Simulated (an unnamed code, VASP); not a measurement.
# PtS2: VASP beside the unnamed code, part 2 of 3

One calculation is typed for both programs; each brings its own data sets. How far apart do they land? The cell is taken from a series of runs on this material, whose earlier steps may have relaxed, scaled, displaced or heated it; both programs get it as it stands.

VASP 6.6.1 and the unnamed code.

So far: The structure; the unnamed code: zone-centre phonons, PBE, pair 1.

## Step 3: VASP: zone-centre phonons, PBE, pair 1

Level of this step: PBE; plane waves and PAW (Pt, S) (VASP).

The same cell, functional, mesh and smearing now go to VASP, with its own data sets.

Lines of VASP's logs that name or quote its potential files are left out.

File INCAR:

```
SYSTEM = PtS2
PREC = Accurate
ENCUT = 500
EDIFF = 1E-08
NELM = 120
ISMEAR = 1
SIGMA = 0.2
LREAL = .FALSE.
ALGO = Normal
GGA = PE
NBANDS = 17
LASPH = .TRUE.
LORBIT = 11
LWAVE = .FALSE.
LCHARG = .FALSE.
ISIF = 2
IBRION = 8
GGA_COMPAT = .FALSE.
NELMDL = -8
KPAR = 2
```

File POSCAR:

```
PtS2
1.0
    3.4852388710      0.0000000000      0.0000000000
   -1.7426194355      3.0183054005      0.0000000000
    0.0000000000      0.0000000000     30.0000000000
Pt S
1 2
Direct
    0.3333333333      0.6666666667      0.3333333333
    0.6666666666      0.3333333334      0.3796361141
    0.6666666666      0.3333333334      0.2870305526
```

File KPOINTS:

```
Automatic mesh
0
Gamma
15 15 1
0 0 0
```

Potentials, in the order of the species: Pt and S (PBE family, release 64).

The run is started by

```console
mpirun -np 2 vasp_std
```

Numbers of over 12 decimals in the logs are rounded to 6 here.

Output:

```text
[banner, memory and clock lines left out]
running    2 mpi-ranks, on    1 nodes
 distrk:  each k-point on    1 cores,    2 groups
 distr:  one band on    1 cores,    1 groups

 POSCAR found type information on POSCAR PtS
 POSCAR found :  2 types and       3 ions
 LDA part: xc-table for (Slater+PW92), standard interpolation
 POSCAR, INCAR and KPOINTS ok, starting setup
 FFT: planning ... GRIDC
 FFT: planning ... GRID_SOFT
 FFT: planning ... GRID
 WAVECAR not read
 entering main loop
       N       E                     dE             d eps       ncg     rms          rms(c)
DAV:   1     0.171115980155E+03    0.17112E+03   -0.67884E+03   918   0.879E+02
DAV:   2     0.532229227792E+01   -0.16579E+03   -0.15643E+03  1471   0.166E+02
DAV:   3    -0.143222497664E+02   -0.19645E+02   -0.19424E+02  1200   0.704E+01
DAV:   4    -0.146970063516E+02   -0.37476E+00   -0.37016E+00  1259   0.116E+01
DAV:   5    -0.147039476294E+02   -0.69413E-02   -0.69345E-02  1313   0.155E+00
DAV:   6    -0.147042122374E+02   -0.26461E-03   -0.26460E-03  1372   0.283E-01
DAV:   7    -0.147042196603E+02   -0.74229E-05   -0.74229E-05  1336   0.376E-02
DAV:   8    -0.147042200728E+02   -0.41250E-06   -0.41255E-06  1416   0.764E-03    0.180E+01
DAV:   9    -0.140856556929E+02    0.61856E+00   -0.91422E+00  1246   0.231E+01    0.135E+01
DAV:  10    -0.138311503204E+02    0.25451E+00   -0.36043E+00  1132   0.185E+01    0.506E+00
DAV:  11    -0.136627204949E+02    0.16843E+00   -0.49672E-01  1085   0.586E+00    0.663E-01
DAV:  12    -0.136586839196E+02    0.40366E-02   -0.44213E-02  1168   0.154E+00    0.236E-01
DAV:  13    -0.136588778572E+02   -0.19394E-03   -0.22297E-03  1185   0.341E-01    0.162E-01
DAV:  14    -0.136589408256E+02   -0.62968E-04   -0.34308E-04  1110   0.168E-01    0.104E-01
[...]
DAV:  23    -0.136589241917E+02   -0.10535E-06   -0.55706E-08  1050   0.116E-03    0.136E-04
DAV:  24    -0.136589242518E+02   -0.60105E-07   -0.95203E-10  1039   0.182E-04    0.124E-04
DAV:  25    -0.136589244347E+02   -0.18285E-06   -0.47531E-09   811   0.151E-04    0.541E-05
DAV:  26    -0.136589244981E+02   -0.63389E-07   -0.10982E-09  1003   0.136E-04    0.818E-05
DAV:  27    -0.136589245462E+02   -0.48159E-07   -0.37135E-10   941   0.687E-05    0.190E-05
DAV:  28    -0.136589245640E+02   -0.17789E-07   -0.17601E-10   923   0.531E-05    0.381E-05
DAV:  29    -0.136589245766E+02   -0.12579E-07    0.19657E-10   980   0.261E-05    0.998E-06
DAV:  30    -0.136589245830E+02   -0.64008E-08    0.23894E-10   970   0.153E-05
   1 F= -.13658925E+02 E0= -.13658179E+02  d E =-.223776E-02
 Linear response reoptimize wavefunctions to high precision
DAV:   1    -0.136589245881E+02   -0.51368E-08    0.21935E-10   941   0.146E-05
DAV:   2    -0.136589245881E+02    0.10004E-10    0.24666E-10   891   0.302E-06
 Linear response DOF=           4
 Linear response progress:
  Degree of freedom:   1/  4
       N       E                     dE             d eps       ncg     rms          rms(c)
RMM:   1    -0.255991072507E+00   -0.25599E+00   -0.28461E-01  6877   0.329E+00
RMM:   2    -0.249862045766E+00    0.61290E-02   -0.83285E-03  6018   0.528E-01    0.217E-01
RMM:   3    -0.249859663114E+00    0.23827E-05   -0.45751E-04  6019   0.126E-01    0.133E-01
RMM:   4    -0.250580624957E+00   -0.72096E-03   -0.66342E-04  6317   0.140E-01    0.273E-02
RMM:   5    -0.250548840928E+00    0.31784E-04   -0.33484E-05  6337   0.381E-02    0.964E-03
RMM:   6    -0.250548970293E+00   -0.12936E-06   -0.50356E-06  6623   0.123E-02    0.192E-03
RMM:   7    -0.250538238461E+00    0.10732E-04   -0.32160E-06  6697   0.569E-03    0.979E-04
RMM:   8    -0.250530719594E+00    0.75189E-05   -0.51763E-06  6687   0.151E-03    0.197E-04
RMM:   9    -0.250529707779E+00    0.10118E-05   -0.93578E-07  7025   0.366E-04    0.117E-04
RMM:  10    -0.250528778228E+00    0.92955E-06   -0.28254E-07  6783   0.249E-04    0.303E-05
RMM:  11    -0.250528918497E+00   -0.14027E-06   -0.30298E-07  7305   0.130E-04    0.170E-05
RMM:  12    -0.250529079421E+00   -0.16092E-06   -0.19968E-09  6943   0.987E-05    0.384E-06
RMM:  13    -0.250529116871E+00   -0.37450E-07   -0.25761E-09  7411   0.821E-05    0.252E-06
RMM:  14    -0.250529134987E+00   -0.18116E-07    0.95291E-09  7210   0.787E-05    0.649E-07
RMM:  15    -0.250529144031E+00   -0.90435E-08    0.23588E-10  7112   0.770E-05    0.423E-07
 first order change of Fermi-energy   0.94815E-04
 force on displaced ion       1 direction 1 :   1.138  -0.015   0.000
 Linear response progress:
  Degree of freedom:   2/  4
       N       E                     dE             d eps       ncg     rms          rms(c)
RMM:   1    -0.296442137917E+00   -0.29644E+00   -0.26492E-01  1716   0.326E+00
RMM:   2    -0.289719145496E+00    0.67230E-02   -0.86748E-03  1482   0.603E-01    0.317E-01
RMM:   3    -0.291185055529E+00   -0.14659E-02   -0.52210E-03  1673   0.292E-01    0.280E-01
RMM:   4    -0.288795412557E+00    0.23896E-02   -0.22066E-03  1646   0.194E-01    0.140E-01
RMM:   5    -0.289296927161E+00   -0.50151E-03   -0.19689E-04  1573   0.867E-02    0.160E-02
RMM:   6    -0.289356552725E+00   -0.59626E-04   -0.61327E-06  1616   0.159E-02    0.652E-03
RMM:   7    -0.289352567375E+00    0.39854E-05   -0.35132E-06  1615   0.925E-03    0.297E-03
RMM:   8    -0.289347473002E+00    0.50944E-05   -0.67989E-07  1644   0.278E-03    0.160E-03
RMM:   9    -0.289342787817E+00    0.46852E-05   -0.49116E-07  1654   0.178E-03    0.297E-04
RMM:  10    -0.289343622825E+00   -0.83501E-06   -0.51148E-08  1646   0.550E-04    0.194E-04
RMM:  11    -0.289343558548E+00    0.64277E-07   -0.11194E-07  1629   0.665E-04    0.121E-04
RMM:  12    -0.289343486621E+00    0.71927E-07   -0.59898E-08  1692   0.361E-04    0.774E-05
RMM:  13    -0.289343483677E+00    0.29439E-08   -0.36583E-07  1671   0.230E-04    0.366E-05
RMM:  14    -0.289343486744E+00   -0.30673E-08   -0.15132E-08  1722   0.213E-04    0.182E-05
 first order change of Fermi-energy  -0.64928E-04
 force on displaced ion       1 direction 3 :  -0.000  -0.000  -1.394
 Linear response progress:
  Degree of freedom:   3/  4
       N       E                     dE             d eps       ncg     rms          rms(c)
RMM:   1    -0.975730193081E-01   -0.97573E-01    0.91059E-03  9360   0.202E+00
RMM:   2    -0.959983532946E-01    0.15747E-02   -0.27672E-03  6305   0.319E-01    0.131E-01
RMM:   3    -0.960837742263E-01   -0.85421E-04   -0.12512E-04  6239   0.703E-02    0.714E-02
RMM:   4    -0.963021145068E-01   -0.21834E-03   -0.31992E-05  6636   0.388E-02    0.135E-02
RMM:   5    -0.963234485608E-01   -0.21334E-04   -0.93384E-07  6915   0.940E-03    0.422E-03
RMM:   6    -0.963122198655E-01    0.11229E-04   -0.83339E-07  6910   0.356E-03    0.237E-03
RMM:   7    -0.963115933351E-01    0.62653E-06    0.27692E-07  6884   0.163E-03    0.110E-03
RMM:   8    -0.963146490132E-01   -0.30557E-05    0.70097E-07  6933   0.807E-04    0.201E-04
RMM:   9    -0.963148070218E-01   -0.15801E-06    0.30762E-07  7196   0.262E-04    0.101E-04
RMM:  10    -0.963146915020E-01    0.11552E-06    0.49093E-08  6954   0.202E-04    0.336E-05
RMM:  11    -0.963146863689E-01    0.51331E-08    0.60461E-08  7231   0.157E-04    0.964E-06
 first order change of Fermi-energy  -0.18185E-04
 force on displaced ion       2 direction 1 :  -0.672  -0.005   0.001
 Linear response progress:
  Degree of freedom:   4/  4
       N       E                     dE             d eps       ncg     rms          rms(c)
RMM:   1    -0.145010979450E+00   -0.14501E+00    0.24484E-03  2065   0.197E+00
RMM:   2    -0.143252422246E+00    0.17586E-02   -0.25511E-03  1526   0.322E-01    0.314E-01
RMM:   3    -0.143327206888E+00   -0.74785E-04   -0.11874E-03  1644   0.149E-01    0.202E-01
RMM:   4    -0.143289774054E+00    0.37433E-04   -0.15907E-03  1691   0.162E-01    0.173E-01
RMM:   5    -0.142752558113E+00    0.53722E-03   -0.28922E-04  1642   0.729E-02    0.149E-02
RMM:   6    -0.142763574509E+00   -0.11016E-04   -0.84953E-06  1655   0.156E-02    0.598E-03
RMM:   7    -0.142765603912E+00   -0.20294E-05   -0.17355E-06  1611   0.621E-03    0.266E-03
RMM:   8    -0.142763641459E+00    0.19625E-05   -0.18779E-07  1641   0.258E-03    0.113E-03
RMM:   9    -0.142761727381E+00    0.19141E-05   -0.39725E-08  1645   0.911E-04    0.487E-04
RMM:  10    -0.142760646120E+00    0.10813E-05    0.44362E-08  1661   0.704E-04    0.172E-04
RMM:  11    -0.142760984957E+00   -0.33884E-06    0.14976E-07  1631   0.427E-04    0.810E-05
RMM:  12    -0.142760743815E+00    0.24114E-06    0.43482E-07  1701   0.350E-04    0.584E-05
RMM:  13    -0.142760667860E+00    0.75955E-07    0.72864E-07  1709   0.243E-04    0.353E-05
RMM:  14    -0.142760769679E+00   -0.10182E-06    0.53798E-07  1725   0.206E-04    0.168E-05
[...]
RMM:  18    -0.142760924345E+00   -0.22143E-07    0.13826E-07  1827   0.141E-04    0.262E-06
RMM:  19    -0.142760926849E+00   -0.25034E-08    0.10653E-07  1749   0.123E-04    0.111E-06
RMM:  20    -0.142760929969E+00   -0.31201E-08    0.11397E-07  1729   0.124E-04    0.603E-07
RMM:  21    -0.142760930312E+00   -0.34357E-09    0.11066E-07  1738   0.121E-04    0.614E-07
RMM:  22    -0.142760930664E+00   -0.35110E-09    0.11015E-07  1663   0.121E-04    0.214E-07
RMM:  23    -0.142760931131E+00   -0.46758E-09    0.12525E-07  1607   0.120E-04    0.130E-07
RMM:  24    -0.142760930732E+00    0.39889E-09    0.11568E-07  1625   0.120E-04    0.105E-07
RMM:  25    -0.142760930732E+00   -0.63346E-13    0.12035E-07  1634   0.120E-04    0.520E-08
 first order change of Fermi-energy  -0.92559E+00
 force on displaced ion       2 direction 3 :   0.000   0.000  -5.850
 Linear response finished
```

Parts of OUTCAR (step 3):

```text
ion  position               nearest neighbor table
   1  0.333  0.667  0.333-   3 2.45   3 2.45   3 2.45   2 2.45   2 2.45   2 2.45
   2  0.667  0.333  0.380-   1 2.45   1 2.45   1 2.45   3 2.78
   3  0.667  0.333  0.287-   1 2.45   1 2.45   1 2.45   2 2.78

  LATTYP: Found a hexagonal cell.
 ALAT       =     3.4852388710
 C/A-ratio  =     8.6077313809

 Subroutine GETGRP returns: Found 12 space group operations
 (whereof  6 operations were pure point group operations)

The static configuration has the point symmetry C_3v.
 The point group associated with its full space group is D_3h.

 Found     27 irreducible k-points:

   k-points           NKPTS =     27   k-points in BZ     NKDIM =     27   number of bands    NBANDS=     17

   dimension x,y,z NGX =    28 NGY =   28 NGZ =  224
   dimension x,y,z NGXF=    56 NGYF=   56 NGZF=  448

   ENCUT  =  500.0 eV  36.75 Ry    6.06 a.u.   6.35  6.35 54.70*2*pi/ulx,y,z

   NELECT =      22.0000    total number of electrons

 k-points in reciprocal lattice and weights: Automatic mesh
   0.00000000  0.00000000  0.00000000       0.004
   0.06666667  0.00000000  0.00000000       0.027
   0.13333333  0.00000000  0.00000000       0.027
   0.20000000 -0.00000000  0.00000000       0.027
   0.26666667  0.00000000  0.00000000       0.027
   0.33333333  0.00000000  0.00000000       0.027
   0.40000000  0.00000000  0.00000000       0.027
   0.46666667  0.00000000  0.00000000       0.027
   0.06666667  0.06666667  0.00000000       0.027
[...]
0.33333333  0.26666667  0.00000000       0.053
   0.33333333  0.33333333  0.00000000       0.009

 average (electrostatic) potential at core
       1 -77.8749       2 -95.6871       3 -95.6871

  Total       -0.1290984     -0.1290984     -0.1430680      0.0000000      0.0000000      0.0000000
  in kB       -0.6554120     -0.6554120     -0.7263336      0.0000000      0.0000000      0.0000000
  external PRESSURE =      -0.6790525 kB  Pullay stress =       0.0000000 kB

  energy-cutoff  :      500.00
  volume of cell :      315.59
      direct lattice vectors                 reciprocal lattice vectors
     3.485238871  0.000000000  0.000000000     0.286924379  0.165655868  0.000000000
    -1.742619435  3.018305401  0.000000000     0.000000000  0.331311735  0.000000000
     0.000000000  0.000000000 30.000000000     0.000000000  0.000000000  0.033333333

 POSITION                                       TOTAL-FORCE (eV/Angst)
 -----------------------------------------------------------------------------------
     -0.00000      2.01220     10.00000        -0.000000      0.000000      0.000000
      1.74262      1.00610     11.38908         0.000000      0.000000     -0.041525
      1.74262      1.00610      8.61092         0.000000     -0.000000      0.041525
 -----------------------------------------------------------------------------------
    total drift:                                0.000000     -0.000000      0.000022

 Eigenvectors and eigenvalues of the dynamical matrix
 ----------------------------------------------------

   1 f  =    9.157015 THz    57.535224 2PiTHz  305.445153 cm-1    37.870355 meV
             X         Y         Z           dx          dy          dz
     -0.000000  2.012204 10.000000    -0.000000   -0.000000   -0.000000
      1.742619  1.006102 11.389083     0.000000    0.000000   -0.707107
      1.742619  1.006102  8.610917    -0.000000   -0.000000    0.707107

   2 f  =    3.814366 THz    23.966371 2PiTHz  127.233570 cm-1    15.774945 meV
             X         Y         Z           dx          dy          dz
     -0.000000  2.012204 10.000000     0.000000    0.000000    0.000000
      1.742619  1.006102 11.389083    -0.707107    0.000000    0.000000
      1.742619  1.006102  8.610917     0.707107   -0.000000    0.000000

   3 f  =    3.814366 THz    23.966371 2PiTHz  127.233570 cm-1    15.774945 meV
             X         Y         Z           dx          dy          dz
     -0.000000  2.012204 10.000000     0.000000   -0.000000    0.000000
      1.742619  1.006102 11.389083     0.000000    0.707107   -0.000000
      1.742619  1.006102  8.610917    -0.000000   -0.707107   -0.000000

   4 f  =    2.657911 THz    16.700150 2PiTHz   88.658384 cm-1    10.992234 meV
             X         Y         Z           dx          dy          dz
     -0.000000  2.012204 10.000000    -0.000000   -0.000000    0.497270
      1.742619  1.006102 11.389083    -0.000000   -0.000000   -0.613483
      1.742619  1.006102  8.610917     0.000000    0.000000   -0.613483

   5 f  =    0.004299 THz     0.027013 2PiTHz    0.143406 cm-1     0.017780 meV
             X         Y         Z           dx          dy          dz
     -0.000000  2.012204 10.000000    -0.856615   -0.131329    0.000000
      1.742619  1.006102 11.389083    -0.348745   -0.053467    0.000000
      1.742619  1.006102  8.610917    -0.348745   -0.053467    0.000000

   6 f  =    0.004299 THz     0.027013 2PiTHz    0.143406 cm-1     0.017780 meV
             X         Y         Z           dx          dy          dz
     -0.000000  2.012204 10.000000     0.131329   -0.856615   -0.000000
      1.742619  1.006102 11.389083     0.053467   -0.348745   -0.000000
      1.742619  1.006102  8.610917     0.053467   -0.348745   -0.000000

   7 f/i=    0.000412 THz     0.002590 2PiTHz    0.013749 cm-1     0.001705 meV
             X         Y         Z           dx          dy          dz
     -0.000000  2.012204 10.000000    -0.000000    0.000000   -0.867596
      1.742619  1.006102 11.389083    -0.000000    0.000000   -0.351623
      1.742619  1.006102  8.610917    -0.000000    0.000000   -0.351623

   8 f/i=    2.392925 THz    15.035192 2PiTHz   79.819393 cm-1     9.896339 meV
             X         Y         Z           dx          dy          dz
     -0.000000  2.012204 10.000000    -0.000000    0.498962    0.000000
      1.742619  1.006102 11.389083     0.000000   -0.612795    0.000000
      1.742619  1.006102  8.610917     0.000000   -0.612795    0.000000

   9 f/i=    2.392925 THz    15.035192 2PiTHz   79.819393 cm-1     9.896339 meV
             X         Y         Z           dx          dy          dz
     -0.000000  2.012204 10.000000    -0.498962   -0.000000    0.000000
      1.742619  1.006102 11.389083     0.612795    0.000000    0.000000
      1.742619  1.006102  8.610917     0.612795    0.000000    0.000000

 ELASTIC MODULI CONTR FROM IONIC RELAXATION (kBar)
 Direction    XX          YY          ZZ          XY          YZ          ZX
 --------------------------------------------------------------------------------
 XX        -130.8124   -130.8124   -168.1329     -0.0000      0.0000      0.0000
 YY        -130.8124   -130.8124   -168.1329     -0.0000      0.0000      0.0000
 ZZ        -168.1329   -168.1329   -216.1009     -0.0000      0.0000      0.0000
 XY          -0.0000     -0.0000     -0.0000      0.0000     -0.0000     -0.0000
 YZ           0.0000      0.0000      0.0000     -0.0000    -35.6255     -0.0000
 ZX           0.0000      0.0000      0.0000     -0.0000     -0.0000    -32.1371
 --------------------------------------------------------------------------------
```

## Step 4: Differences

Known differences besides the potentials themselves: the unnamed code cuts the interaction across the vacuum, VASP repeats the sheet without a dipole correction; the data sets hold 30 valence electrons in the unnamed code (on its PAW soft_1 files) and 22 in VASP; the cutoff is 420 eV in the unnamed code and 500 eV in VASP. Total energies have different zeros and are not compared.

Compared:

| quantity | unnamed code | VASP | difference |
| --- | --- | --- | --- |
| optical mode 1 to 2 (imaginary, printed as negative) (cm⁻¹) | -75.1 | -79.8 | +4.7 |
| optical mode 3 (cm⁻¹) | 89.3 | 88.7 | +0.71 % |
| optical mode 4 to 5 (cm⁻¹) | 126.5 | 127.2 | -0.58 % |
| optical mode 6 (cm⁻¹) | 306.8 | 305.4 | +0.46 % |

Modes are paired by rising frequency, not by their patterns, so a pair may set unlike modes beside each other; they are those without the splitting of longitudinal modes. Where the cell holds vacuum, a pressure given here is an average over it and none of the material.

(Continued in part 3 of 3.)

[Lines on the potential files, build, host, timing and source positions are cut from VASP's logs without a mark.]

[Logs are printed without paths, hosts, clocks, repeated set-up lines and the standing remarks that a program may print on its own settings, such as how far it seeks lower states.]

[Hosts, paths, dates, database ids (printed as entryN), source tags and the programs' standing remarks are cut or masked in the printed files.]

[VASP runs that did not converge can be left out without a line of their own.]
